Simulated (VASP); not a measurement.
ZnF2 (rutile) relaxed at rising pressure, in one space group throughout; other phases were not tried. The pressures are those reached. Level of theory: LDA (Ceperley-Alder, Perdew-Zunger), VASP's LDA PAW potentials (set 64) (plane waves; VASP 6.6.1).

```
P (GPa)  V (Å³/atom)  k-mesh
-------  -----------  ------
-0.07         11.080   5×5×7
5.08          10.687   5×5×7
10.02         10.378   5×5×7
19.91          9.871   5×5×7
29.97          9.463   5×5×7
```

Question: Fit an equation of state and predict the volume at 44.79 GPa.

Answer: Least squares on the third-order Birch-Murnaghan form, P = (3B0/2)(y⁷ − y⁵)[1 + (3/4)(B′ − 4)(y² − 1)] with y = (V0/V)^(1/3), gives V0 = 11.073 Å³/atom, B0 = 133 GPa and B′ = 4.6, and so 8.989 Å³/atom. The run gave 8.980 Å³/atom, -0.1 % from the fit.

Pressures at which the relaxation failed are left out.

The compound is ZnF2 in the rutile structure.
